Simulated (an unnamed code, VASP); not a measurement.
# Cross-check of C between VASP and the unnamed code, part 2 of 2

Aim: how closely do two programs agree when they are given the same cell, functional and k mesh? The cell is taken from a series of runs on this material, whose earlier steps may have relaxed, scaled, displaced or heated it; both programs get it as it stands.

VASP 6.6.1 and the unnamed code.

So far: The starting structure; VASP: zone-centre phonons, PBEsol, pair 1; the unnamed code: zone-centre phonons, PBEsol, pair 1.

**4. Comparison**

Known differences besides the potentials themselves: fixed occupations in the unnamed code, narrow Gaussian smearing in VASP; the unnamed code cuts the interaction across the vacuum, VASP repeats the sheet without a dipole correction; the cutoff is 420 eV in the unnamed code and 600 eV in VASP; the unnamed code makes its cores anew for this functional, VASP keeps those of its PBE data sets. Total energies have different zeros and are not compared.

The two programs side by side:

```
             quantity  unnamed   VASP  difference
optical mode 1 (cm⁻¹)   876.4   874.2     +0.25 %
optical mode 2 (cm⁻¹)  1388.1  1393.4     -0.38 %
optical mode 3 (cm⁻¹)  1488.2  1491.9     -0.25 %
```

Modes are paired by rising frequency, not by their patterns, so a pair may set unlike modes beside each other; they are those without the splitting of longitudinal modes. Where the cell holds vacuum, a pressure given here is an average over it and none of the material.

**5. VASP: zone-centre phonons, PBEsol, pair 2**

Second derivatives magnify differences that forces hide, and they need a tight electronic threshold.

INCAR

```
SYSTEM = C
PREC = Accurate
ENCUT = 600
EDIFF = 1E-08
NELM = 120
ISMEAR = 0
SIGMA = 0.01
LREAL = .FALSE.
ALGO = Normal
GGA = PS
NBANDS = 10
LORBIT = 11
LWAVE = .FALSE.
LCHARG = .FALSE.
ISIF = 2
IBRION = 8
LASPH = .TRUE.
GGA_COMPAT = .FALSE.
EFERMI = MIDGAP
NELMDL = -8
KPAR = 2
```

POSCAR

```
C
1.0
    2.4586489630      0.0000000000      0.0000000000
   -1.2293244815      2.2357150839      0.0000000000
    0.0000000000      0.0000000000     23.8000000000
C
2
Direct
    0.3339534794      0.6679069588      0.4201680672
    0.6660465206      0.3320930412      0.4201680672
```

KPOINTS

```
Automatic mesh
0
Gamma
24 24 1
0 0 0
```

Potentials, in the order of the species: C (PBE family, release 64).

Launch:

```console
$ mpirun -np 2 vasp_std
```

Numbers of over 12 decimals in the logs are rounded to 6 here.

What it wrote:

```text
[banner, memory and clock lines left out]
running    2 mpi-ranks, on    1 nodes
[...]
[... a notice as in an earlier step ...]

 LDA part: xc-table for (Slater+PW92), standard interpolation
 POSCAR, INCAR and KPOINTS ok, starting setup
[...]
entering main loop
       N       E                     dE             d eps       ncg     rms          rms(c)
DAV:   1     0.636108542188E+02    0.63611E+02   -0.33061E+03  3140   0.632E+02
DAV:   2    -0.136910035672E+02   -0.77302E+02   -0.62200E+02  4470   0.117E+02
DAV:   3    -0.201168221154E+02   -0.64258E+01   -0.63861E+01  4620   0.490E+01
DAV:   4    -0.201885008775E+02   -0.71679E-01   -0.71631E-01  4822   0.546E+00
[...]
DAV:  23    -0.191607600980E+02   -0.10412E-06   -0.50526E-10  4184   0.136E-04    0.760E-05
DAV:  24    -0.191607601877E+02   -0.89677E-07   -0.98042E-10  3538   0.126E-04    0.186E-05
DAV:  25    -0.191607601911E+02   -0.34198E-08   -0.99499E-12  4228   0.211E-05
   1 F= -.19160760E+02 E0= -.19160760E+02  d E =0.000000E+00
[...]
RMM:  13    -0.115712244189E+00    0.81572E-07   -0.28308E-07  7133   0.239E-04    0.684E-06
RMM:  14    -0.115712295273E+00   -0.51084E-07   -0.13911E-07  7201   0.167E-04    0.297E-06
RMM:  15    -0.115712299935E+00   -0.46618E-08   -0.35142E-08  7147   0.175E-04    0.148E-06
 first order change of Fermi-energy  -0.19655E+00
 force on displaced ion       1 direction 2 :  -0.000 -44.131   0.000
 Linear response progress:
  Degree of freedom:   3/  3
       N       E                     dE             d eps       ncg     rms          rms(c)
RMM:   1    -0.145855790111E+00   -0.14586E+00    0.52380E-02  5622   0.201E+00
RMM:   2    -0.146277423086E+00   -0.42163E-03   -0.21270E-03  5507   0.303E-01    0.169E-01
RMM:   3    -0.146166533688E+00    0.11089E-03   -0.53234E-04  6001   0.145E-01    0.887E-02
RMM:   4    -0.146382863430E+00   -0.21633E-03   -0.27077E-04  6028   0.102E-01    0.156E-02
[...]
RMM:  19    -0.146227397422E+00    0.13136E-08   -0.52201E-07  7010   0.226E-04    0.204E-07
RMM:  20    -0.146227399210E+00   -0.17883E-08   -0.46153E-07  6937   0.226E-04    0.106E-07
RMM:  21    -0.146227398786E+00    0.42452E-09   -0.46904E-07  6842   0.225E-04    0.802E-08
 first order change of Fermi-energy   0.42998E-04
 force on displaced ion       1 direction 3 :   0.000   0.002 -16.884
 Linear response finished
```

Hardware: 2 MPI ranks of Intel Xeon Platinum 8488C (Sapphire Rapids), shared host.

OUTCAR, selected parts (step 5):

```text
  Total       -0.8308164     -5.3032168     -0.0336674      0.0000000      0.0000000      0.0000000
  in kB      -10.1747961    -64.9471387     -0.4123161      0.0000000      0.0000000      0.0000000
  external PRESSURE =     -25.1780837 kB  Pullay stress =       0.0000000 kB

 POSITION                                       TOTAL-FORCE (eV/Angst)
 -----------------------------------------------------------------------------------
      0.00000      1.49325     10.00000         0.000000      0.017235      0.000000
      1.22932      0.74247     10.00000         0.000000     -0.017235      0.000000
 -----------------------------------------------------------------------------------
    total drift:                               -0.000000     -0.000000      0.000000

[... 1 part as in an earlier step ...]

[... 1 further part left out ...]
```

**6. The unnamed code: zone-centre phonons, PBEsol, pair 2**

The same cell, functional and mesh now go to the unnamed code, which takes its cutoff from its data sets.

The cell is taken from a series of runs on this material, whose earlier steps may have relaxed, scaled, displaced or heated it; both programs get it as it stands.

input.yaml

```yaml
crystal:
  lattice:
    - [2.458648963, 0.0, 0.0]
    - [-1.2293244815, 2.2357150839, 0.0]
    - [0.0, 0.0, 23.8]
  atoms:
    - { symbol: C, position: [0.3339534794, 0.6679069588, 0.4201680672] }
    - { symbol: C, position: [0.6660465206, 0.3320930412, 0.4201680672] }
  periodic: [true, true, false]
kpoints:
  mp_grid: { grid: [24, 24, 1] }
hamiltonian:
  xc: pbesol
  pseudopotentials: { kind: paw, paw: { folder: soft_1 }, xc_functional: pbe }
scf:
  occupations: { method: fixed }
output:
  eigenvalues: true
phonons:
  method: dfpt
```

Launch:

```console
$ dft run input.yaml --threads 4 --pin off --max-ram 16384MiB --backend cpu --events-out ev --progress --plain --runs-dir out
```

What it wrote:

```text
[...]
Crystal: 2 atoms, lattice volume = 130.825 Å³
Basis set: ecut = 420 eV, 2549 PW (Γ), exchange–correlation on 36×36×320 points (8 copies of the dense FFT grid, shifted against one another)
Bands: 8, of which v1, the nominal top of the filled ones, is band 4 counted from 1 (3 counted from 0)
Symmetry: 8 space group operations
[...]
E sigma→0 (E₀):  -493.244921 eV
Fermi energy:    -4.761375 eV
[...]
--- Band table (eV; the first three rows and the last of 157) ---
[...]
° read free of the cell's end (the report's vacuum.weakly_bound_levels)
[...]
ASR residual: 4.505e-4 → 0.000e0 eV/Å²; symmetrization residual: 1.625e-7 eV/Å²
[...]
ASR residual per site (eV/Å²): 4.50e-4 4.50e-4
  Γ frequencies (cm⁻¹): 0.00 0.00 0.00 876.53 1408.82 1470.55
[...]
[key lines of the parts left out:]
SCF converged after 8 iterations
Free energy (F): -493.244921 eV
```

Elapsed: 15 s, on 4 threads of Arm Neoverse V1, shared host; peak memory 0.72 GiB.

**7. Side by side**

Both answers:

| quantity | unnamed code | VASP | difference |
| --- | --- | --- | --- |
| optical mode 1 (cm⁻¹) | 876.5 | 874.4 | +0.25 % |
| optical mode 2 (cm⁻¹) | 1408.8 | 1413.6 | -0.34 % |
| optical mode 3 (cm⁻¹) | 1470.5 | 1474.6 | -0.28 % |

Modes are paired by rising frequency, not by their patterns, so a pair may set unlike modes beside each other; they are those without the splitting of longitudinal modes. Where the cell holds vacuum, a pressure given here is an average over it and none of the material.

**8. The unnamed code: zone-centre phonons, PBEsol, pair 3**

Second derivatives magnify differences that forces hide, and they need a tight electronic threshold.

The cell is taken from a series of runs on this material, whose earlier steps may have relaxed, scaled, displaced or heated it; both programs get it as it stands.

input.yaml, the sections that differ from step 6:

```yaml
crystal:
  lattice:
    - [2.5324084318, 0.0, 0.0]
    - [-1.2662042159, 2.1931300347, 0.0]
    - [0.0, 0.0, 23.8]
  atoms:
    - { symbol: C, position: [0.3333333333, 0.6666666667, 0.4201680672] }
    - { symbol: C, position: [0.6666666667, 0.3333333333, 0.4201680672] }
  periodic: [true, true, false]
scf:
  occupations: { method: methfessel_paxton, width: 0.2 }
# kpoints, hamiltonian, output, phonons: as in step 6
```

What it wrote:

```text
[...]
Crystal: 2 atoms, lattice volume = 132.183 Å³
Basis set: ecut = 420 eV, 2629 PW (Γ), exchange–correlation on 36×36×320 points (8 copies of the dense FFT grid, shifted against one another)
Bands: 8, of which v1, the nominal top of the filled ones, is band 4 counted from 1 (3 counted from 0)
Symmetry: 24 space group operations
[...]
--- Band table (eV; the first three rows and the last of 157) ---
[...]
° read free of the cell's end (the report's vacuum.weakly_bound_levels)
[...]
ASR residual: 2.437e-5 → 0.000e0 eV/Å²; symmetrization residual: 1.654e-6 eV/Å²
[...]
ASR residual per site (eV/Å²): 2.44e-5 2.44e-5
  Γ frequencies (cm⁻¹): 0.00 0.00 0.00 876.91 1383.97 1383.97
[...]
[key lines of the parts left out:]
SCF converged after 8 iterations
Free energy (F): -493.262407 eV
Fermi energy:    -4.548864 eV
```

It took 14 s on 4 threads of Arm Neoverse V1, shared host; peak memory 0.73 GiB.

**9. VASP: zone-centre phonons, PBEsol, pair 3**

The same cell, functional, mesh and smearing now go to VASP, with its own data sets.

INCAR, as its differences from that of step 5:

```diff
@@ -5,4 +5,4 @@
 NELM = 120
-ISMEAR = 0
-SIGMA = 0.01
+ISMEAR = 1
+SIGMA = 0.2
 LREAL = .FALSE.
@@ -18,3 +18,2 @@
 GGA_COMPAT = .FALSE.
-EFERMI = MIDGAP
 NELMDL = -8
```

POSCAR

```
C
1.0
    2.5324084318      0.0000000000      0.0000000000
   -1.2662042159      2.1931300347      0.0000000000
    0.0000000000      0.0000000000     23.8000000000
C
2
Direct
    0.3333333332      0.6666666668      0.4201680672
    0.6666666666      0.3333333334      0.4201680672
```

KPOINTS is that of step 5.

Launch:

```console
$ mpirun -np 2 vasp_std
```

What it wrote:

```text
[... set-up lines as in an earlier step ...]
 entering main loop
       N       E                     dE             d eps       ncg     rms          rms(c)
DAV:   1     0.643221985028E+02    0.64322E+02   -0.31961E+03  1220   0.621E+02
DAV:   2    -0.134366086216E+02   -0.77759E+02   -0.63801E+02  1768   0.118E+02
DAV:   3    -0.200731936063E+02   -0.66366E+01   -0.64056E+01  1754   0.490E+01
DAV:   4    -0.201476369459E+02   -0.74443E-01   -0.74340E-01  1936   0.544E+00
[...]
DAV:  22    -0.191796566248E+02   -0.49902E-06   -0.57420E-09  1376   0.274E-04    0.563E-05
DAV:  23    -0.191796566961E+02   -0.71273E-07   -0.59922E-10  1530   0.898E-05    0.182E-05
DAV:  24    -0.191796567019E+02   -0.58896E-08   -0.26122E-11  1410   0.300E-05
   1 F= -.19179657E+02 E0= -.19179527E+02  d E =-.389206E-03
 Linear response reoptimize wavefunctions to high precision
DAV:   1    -0.191796567047E+02   -0.27438E-08   -0.99557E-12  1276   0.255E-05
DAV:   2    -0.191796567047E+02   -0.14552E-10   -0.37011E-13  1996   0.991E-07
 Linear response DOF=           2
 Linear response progress:
[...]
RMM:  11    -0.115903079362E+00    0.20381E-07   -0.39066E-08 12847   0.772E-05    0.311E-06
RMM:  12    -0.115903058093E+00    0.21269E-07   -0.54338E-08 12309   0.698E-05    0.763E-07
RMM:  13    -0.115903061834E+00   -0.37408E-08   -0.24951E-08 12769   0.672E-05    0.190E-07
 first order change of Fermi-energy   0.24208E-05
 force on displaced ion       1 direction 1 : -42.666  -0.001   0.000
 Linear response progress:
  Degree of freedom:   2/  2
       N       E                     dE             d eps       ncg     rms          rms(c)
RMM:   1    -0.145130072225E+00   -0.14513E+00    0.50508E-02  2148   0.200E+00
RMM:   2    -0.145550174349E+00   -0.42010E-03   -0.21017E-03  2120   0.300E-01    0.166E-01
RMM:   3    -0.145458707328E+00    0.91467E-04   -0.50416E-04  2329   0.141E-01    0.870E-02
RMM:   4    -0.145673277511E+00   -0.21457E-03   -0.25523E-04  2311   0.992E-02    0.153E-02
[...]
RMM:  10    -0.145519728164E+00   -0.64171E-06   -0.45212E-08  2689   0.590E-04    0.320E-05
RMM:  11    -0.145519768230E+00   -0.40066E-07   -0.80912E-09  2791   0.239E-04    0.215E-05
RMM:  12    -0.145519772806E+00   -0.45767E-08    0.11923E-08  2765   0.245E-04    0.851E-06
 first order change of Fermi-energy   0.44935E-04
 force on displaced ion       1 direction 3 :  -0.000   0.000 -16.899
 Linear response finished
```

From OUTCAR (step 9):

```text
  Total       -3.7583537     -3.7583537     -0.0332768      0.0000000      0.0000000     -0.0000000
  in kB      -45.5546945    -45.5546945     -0.4033456      0.0000000      0.0000000     -0.0000000
  external PRESSURE =     -30.5042448 kB  Pullay stress =       0.0000000 kB

 POSITION                                       TOTAL-FORCE (eV/Angst)
 -----------------------------------------------------------------------------------
     -0.00000      1.46209     10.00000         0.000000     -0.000000     -0.000000
      1.26620      0.73104     10.00000        -0.000000      0.000000      0.000000
 -----------------------------------------------------------------------------------
    total drift:                                0.000000     -0.000000     -0.000001

[... 2 further parts left out ...]
```

**10. Differences**

Compared:

```
                  quantity  unnamed   VASP  difference
     optical mode 1 (cm⁻¹)   876.9   874.8     +0.25 %
optical mode 2 to 3 (cm⁻¹)  1384.0  1389.9     -0.43 %
```

Modes are paired by rising frequency, not by their patterns, so a pair may set unlike modes beside each other; they are those without the splitting of longitudinal modes. Where the cell holds vacuum, a pressure given here is an average over it and none of the material.

**11. Outcome**

* r.m.s. difference of the optical zone-centre modes, each program's sorted by frequency (zone-centre phonons, PBEsol, pair 1): 3.9 cm⁻¹
* r.m.s. difference of the optical zone-centre modes, each program's sorted by frequency (zone-centre phonons, PBEsol, pair 2): 3.8 cm⁻¹
* r.m.s. difference of the optical zone-centre modes, each program's sorted by frequency (zone-centre phonons, PBEsol, pair 3): 5.0 cm⁻¹

What this shows: The r.m.s. difference of the optical zone-centre modes, each program's sorted by frequency is 3.9 cm⁻¹ (zone-centre phonons, PBEsol, pair 1). 1 further pair of this series is not shown here. Such differences can come from data sets, numerical settings and the points named under the comparisons, not from the functional's error against experiment.

[Lines on the potential files, build, host, timing and source positions are cut from VASP's logs without a mark.]

[Logs are printed without paths, hosts, clocks, repeated set-up lines and the standing remarks that a program may print on its own settings, such as how far it seeks lower states.]

[Hosts, paths, dates, database ids (printed as entryN), source tags and the programs' standing remarks are cut or masked in the printed files.]

[VASP runs that did not converge can be left out without a line of their own.]
